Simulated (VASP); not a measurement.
## Be3Se2S: relaxation of cell and atoms with PBE

The system is Be3Se2S.

```xyz
6
Lattice="5.3277 0.0000 0.0000 -2.6639 4.6140 0.0000 0.0000 0.0000 4.3710" Properties=species:S:1:pos:R:3 pbc="T T T"
Be    2.6639    0.0000    0.0000
Be   -1.3319    2.3070    0.0000
Be    1.3319    2.3070    0.0000
Se    2.6639    1.5380    1.2807
Se    0.0000    3.0760    3.0903
S     0.0000    0.0000    2.1855
```

The cell was built by a generator and needn't be a form met in nature.

```yaml
Program: VASP 6.6.1
Task: relaxation of cell and atoms
Functional: PBE
Potentials_or_basis: VASP PAW PBE potentials, release 64 (Be, Se, S)
Cutoff: 520 eV
k_mesh: 3 × 3 × 3
Occupations: gaussian, width 0.15 eV
Spin: no spin polarisation
Further_INCAR_settings: PREC = Normal; ALGO = Fast; EDIFF = 0.0001; IBRION = 2; EDIFFG = -0.08; NSW = 24; ISIF = 3
```

- Relaxed volume: 19.43 Å³/atom
- Relaxed cell: a = 5.861 Å, b = 5.861 Å, c = 3.919 Å, α = 90.00°, β = 90.00°, γ = 120.00°
- Space group after relaxing (to 0.05 Å): P-3m1 (No. 164)
- Energy gained by relaxing: 145.4 meV/atom
- Ionic steps: 10
- Pressure after relaxing: 0.3 GPa
- Largest force after relaxing: 0.067 eV/Å
- Band gap on the k mesh: 0.39 eV, indirect (least direct gap 0.51 eV)

Forces in eV/Å, atoms in the order of the input:
```
Be   0.000  0.000  0.000
Be   0.000  0.000  0.000
Be   0.000  0.000  0.000
Se   0.000  0.000  0.067
Se   0.000  0.000 -0.067
S    0.000  0.000  0.000
```

Step by step:
```tsv
step	energy change (eV)	largest force (eV/Å)	pressure (GPa)	volume (Å³)
1	0.0000	1.6918	9.64	107.45
2	-0.4532	1.3005	-3.19	125.00
3	-0.5081	0.6598	-0.54	120.13
4	-0.7004	0.3480	-0.66	121.47
5	-0.8440	0.1251	-0.89	123.22
6	-0.8447	0.1442	-0.84	123.29
7	-0.8562	0.2792	-0.07	120.86
8	-0.8581	0.3748	0.60	119.14
9	-0.8643	0.2980	0.52	118.50
10	-0.8723	0.0674	0.35	116.58
```

Final structure:
```
Be Se S
1.0
     5.86102    0.00000    0.00000
    -2.93051    5.07580    0.00000
     0.00000    0.00000    3.91879
Be Se S
3 2 1
Direct
  0.50000 0.00000 0.00000
  0.00000 0.50000 0.00000
  0.50000 0.50000 0.00000
  0.66667 0.33333 0.31010
  0.33333 0.66667 0.68990
  0.00000 0.00000 0.50000
```

Levels at points of the mesh, in eV from the valence-band top:
```csv
k point,band 8,band 9,band 10,band 11,band 12,band 13,band 14,band 15,band 16
"(0.00, 0.00, 0.00)",-3.70,-3.28,-1.02,-1.02,-0.97,0.72,0.84,2.59,2.59
```

It took 47 s on 1 thread of Intel(R) Xeon(R) Platinum 8488C (Sapphire Rapids), with other jobs on the host, peak memory 0.16 GiB.

Caveat: the k mesh is coarse (spacing up to 0.48 Å⁻¹), so the values aren't converged; an odd mesh through Γ misses points on the zone boundary, where band edges often lie; the relaxation stopped at a loose force limit of 0.08 eV/Å, so its end isn't a converged minimum.
